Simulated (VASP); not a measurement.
These are PBE GGA, VASP's PBE PAW potentials (set 64) (plane waves; VASP) values and carry that method's errors.

The input files of a VASP run:

### INCAR
```
ALGO = Normal
DIPOL = 0.5 0.5 0.5
EDIFF = 1E-5
EDIFFG = -0.03
ENCUT = 400
GGA = PE
IBRION = 2
IDIPOL = 3
ISIF = 2
ISMEAR = 1
ISPIN = 2
LASPH = .True.
LCHARG = .False.
LDIPOL = .True.
LMAXMIX = 4
LORBIT = 10
LREAL = .False.
LWAVE = .True.
MAGMOM = 9*0.5 3*0.0
NELM = 100
NELMIN = 4
NSW = 120
PREC = Normal
SIGMA = 0.1
SYSTEM = Ni3Al(100) slab
```

File KPOINTS:
```
Automatic mesh
0
Gamma
8 8 1
0 0 0
```

File POSCAR:
```
Ni3Al(100) slab
1
    3.5669017113     0.0000000000     0.0000000000
    0.0000000000     3.5669017113     0.0000000000
    0.0000000000     0.0000000000    25.6876871143
Ni Al
9 3
Direct
  0.0000000000   0.5000000000   0.3277160546
  0.5000000000   0.0000000000   0.3277160546
  0.5000000000   0.5000000000   0.3942809665
  0.0000000000   0.5000000000   0.4651178756
  0.5000000000   0.0000000000   0.4651178756
  0.5000000000   0.5000000000   0.5348932948
  0.0000000000   0.5000000000   0.6047837718
  0.5000000000   0.0000000000   0.6047837718
  0.5000000000   0.5000000000   0.6725597388
  0.0000000000   0.0000000000   0.3949643566
  0.0000000000   0.0000000000   0.5351923923
  0.0000000000   0.0000000000   0.6728738469
```

POTCAR, in this order: Ni Al (PBE.64 set). Program: vasp_std.

Task: Estimate the energy per atom (σ→0), cell moment, band gap (on the k-mesh).

Result: 
| Quantity | Value |
|---|---|
| energy per atom (σ→0) | -5.193 eV/atom |
| cell moment | 1.95 μB |
| band gap (on the k-mesh) | none (metal, semimetal or under 0.01 eV) |

**OSZICAR**
```
...
DAV:   4    -0.623149286480E+02    0.62163E-05   -0.85478E-03  5800   0.162E+00    0.197E-01
DAV:   5    -0.623151082427E+02   -0.17959E-03   -0.10692E-03  5183   0.448E-01    0.180E-01
DAV:   6    -0.623149979012E+02    0.11034E-03   -0.41266E-04  4207   0.444E-01    0.992E-02
DAV:   7    -0.623149609114E+02    0.36990E-04   -0.18576E-04  4443   0.210E-01    0.509E-02
DAV:   8    -0.623149844360E+02   -0.23525E-04   -0.15186E-04  4685   0.280E-01    0.760E-02
DAV:   9    -0.623149290564E+02    0.55380E-04   -0.12795E-04  4203   0.223E-01    0.361E-02
DAV:  10    -0.623149251785E+02    0.38779E-05   -0.12917E-05  2355   0.352E-02
   6 F= -.62314925E+02 E0= -.62314789E+02  d E =-.754261E-03  mag=     1.9529
```

The cell is a thin slab with vacuum, built from Ni3Al (L1_2): (100) face.
